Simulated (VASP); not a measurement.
These are PBEsol GGA, VASP's PBE PAW potentials (set 64) (plane waves; VASP 6.6.1) values and carry that method's errors. For the alloy's cell: Numerical set-up: 400 eV cut-off, 4×4×4 Γ-centred mesh, tetrahedra with Blöchl corrections, potentials Zn Te Hg.

```json
[
 {"end member": "HgTe (zinc blende)", "E (eV/atom)": "-2.1886", "V (Å³/atom)": "34.57", "gap (eV)": "0.00"},
 {"end member": "ZnTe (zinc blende)", "E (eV/atom)": "-2.9576", "V (Å³/atom)": "27.88", "gap (eV)": "1.24"}
]
```

An ordered cell with a fraction 0.75 of the second end member relaxes to

```xyz
8
Lattice="6.1782 0.0000 0.0000 0.0000 6.1782 0.0000 0.0000 0.0000 6.1782" Properties=species:S:1:pos:R:3 pbc="T T T"
Zn     0.0000     0.0000     0.0000
Zn     3.0891     3.0891     0.0000
Zn     3.0891     0.0000     3.0891
Te     1.6097     1.4794     1.4794
Te     4.5685     4.6988     1.4794
Te     4.5685     1.4794     4.6988
Te     1.6097     4.6988     4.6988
Hg     0.0000     3.0891     3.0891
```

Unless said otherwise, spin-orbit coupling is left out, though it shifts the bands of the heavy elements here.

Question: Estimate the mixing energy, the deviation from a linear volume and the gap.

Answer: Its energy is -2.7545 eV/atom, so the mixing energy is 11 meV/atom. The volume of 29.48 Å³/atom lies -0.3 % from the linear mean. The cell is gapped, 0.64 eV.
